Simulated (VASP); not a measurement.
```
CELL_PARAMETERS angstrom
      0.00000     3.25770     3.25770
      3.25770     0.00000     3.25770
      3.25770     3.25770     0.00000
ATOMIC_POSITIONS crystal
  Hg 0.00000 0.00000 0.00000
  Te 0.25000 0.25000 0.25000
```

Calculation: PBEsol GGA, VASP's PBE PAW potentials (set 64) (plane waves; VASP). Run with 500 eV cut-off, 10×10×10 Γ-centred mesh, first-order Methfessel-Paxton smearing of 0.10 eV, potentials Hg Te.

Energy and stress use the plane-wave basis of the starting cell.

### Question
The ions, cell shape and volume at an external pressure of 5.0 GPa are relaxed. Which structure does the run end with?

### Answer

```
CELL_PARAMETERS angstrom
      0.00000     3.15865     3.15865
      3.15865     0.00000     3.15865
      3.15865     3.15865     0.00000
ATOMIC_POSITIONS crystal
  Hg 0.00000 0.00000 0.00000
  Te 0.25000 0.25000 0.25000
```
Space group F-43m (216), at a tolerance of 0.03 Å.

### Question
How do energy and volume change from the first to the last step?

### Answer
The energy (σ→0) changes by +42.9 meV/atom and the volume by -8.8 %, in 3 ionic steps.

```
step  E(σ→0) (eV)  max force (eV/Å)  pressure (GPa)  volume (Å³)
----  -----------  ----------------  --------------  -----------
1         -4.3769             0.000           -0.01        69.15
2         -4.0987             0.000           10.25        58.88
3         -4.2911             0.000            4.95        63.03
```

The compound is HgTe in the zinc blende structure. This run relaxes it under an external pressure of 5 GPa, where zinc blende is no longer the stable phase: real HgTe changes to the cinnabar structure at a lower pressure. Symmetry was kept, so distortions that lower it aren't found.
